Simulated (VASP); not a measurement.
Calculation: PBE GGA, VASP's PBE PAW potentials (set 64) (plane waves; VASP).

VASP ran on this input.

### POSCAR
```
ZrSe2
1
    1.9227000000    -3.3302140000     0.0000000000
    1.9227000000     3.3302140000     0.0000000000
    0.0000000000     0.0000000000     6.2628000000
Zr Se
1 2
Direct
  0.0000000000   0.0000000000   0.0000000000
  0.3333330000   0.6666670000   0.2550000000
  0.6666670000   0.3333330000   0.7450000000
```

**INCAR**
```
SYSTEM  =  ZrSe2
PREC  =  Accurate; ENCUT  =  400; LREAL  =  .FALSE.
LASPH  =  .TRUE.
EDIFF  =  1E-6; NELM  =  100; ALGO  =  Normal
LMAXMIX  =  4
ISMEAR  =  0; SIGMA  =  0.05
GGA  =  PE
ISIF  =  2
LWAVE  =  .FALSE.; LCHARG  =  .FALSE.
```

File KPOINTS:
```
Automatic mesh
0
Gamma
6 6 3
0 0 0
```

POTCAR, in this order: Zr_sv Se (PBE.64 set). Program: vasp_std.

Output of the run:

File OSZICAR:
```
       N       E                     dE             d eps       ncg     rms          rms(c)
DAV:   1     0.146034548300E+03    0.14603E+03   -0.10237E+04   544   0.111E+03
DAV:   2    -0.131536634592E+02   -0.15919E+03   -0.15699E+03   736   0.271E+02
DAV:   3    -0.211841637891E+02   -0.80305E+01   -0.80217E+01   944   0.569E+01
DAV:   4    -0.213376524774E+02   -0.15349E+00   -0.15347E+00   768   0.703E+00
DAV:   5    -0.213409649878E+02   -0.33125E-02   -0.33124E-02   832   0.717E-01    0.124E+01
DAV:   6    -0.196006377660E+02    0.17403E+01   -0.86818E+00   656   0.149E+01    0.499E+00
DAV:   7    -0.195476392034E+02    0.52999E-01   -0.50017E-01   704   0.421E+00    0.243E+00
DAV:   8    -0.195443651722E+02    0.32740E-02   -0.10102E-01   720   0.199E+00    0.525E-01
DAV:   9    -0.195461838092E+02   -0.18186E-02   -0.94566E-03   736   0.745E-01    0.224E-01
DAV:  10    -0.195464618622E+02   -0.27805E-03   -0.92160E-04   808   0.253E-01    0.722E-02
DAV:  11    -0.195464526965E+02    0.91657E-05   -0.57755E-05   680   0.487E-02    0.235E-02
DAV:  12    -0.195464635391E+02   -0.10843E-04   -0.32594E-05   648   0.349E-02    0.783E-03
DAV:  13    -0.195464651730E+02   -0.16339E-05   -0.18657E-06   688   0.858E-03    0.283E-03
DAV:  14    -0.195464653397E+02   -0.16672E-06   -0.65226E-07   472   0.512E-03
   1 F= -.19546465E+02 E0= -.19546465E+02  d E =-.128760E-09
```

**OUTCAR**
```
------------------------ aborting loop because EDIFF is reached ----------------------------------------
  FORCE on cell =-STRESS in cart. coord.  units (eV):
  Direction    XX          YY          ZZ          XY          YZ          ZX
  --------------------------------------------------------------------------------------
  Total       -1.1536165     -1.1536164     -0.6538468      0.0000000     -0.0000000      0.0000000
  in kB      -23.0456959    -23.0456947    -13.0618411      0.0000000     -0.0000000      0.0000000
  external PRESSURE =     -19.7177439 kB  Pullay stress =       0.0000000 kB
  volume of cell :       80.20
      direct lattice vectors                 reciprocal lattice vectors
     1.922700000 -3.330214000  0.000000000     0.260050970 -0.150140501  0.000000000
     1.922700000  3.330214000  0.000000000     0.260050970  0.150140501  0.000000000
     0.000000000  0.000000000  6.262800000     0.000000000  0.000000000  0.159672990
  FREE ENERGIE OF THE ION-ELECTRON SYSTEM (eV)
  ---------------------------------------------------
  free  energy   TOTEN  =       -19.5464653397 eV

  energy  without entropy=      -19.5464653396  energy(sigma->0) =      -19.54646534
```
(Selected blocks of OUTCAR.)

The compound is ZrSe2 in the 1T layered structure. The cell was not relaxed at this level.
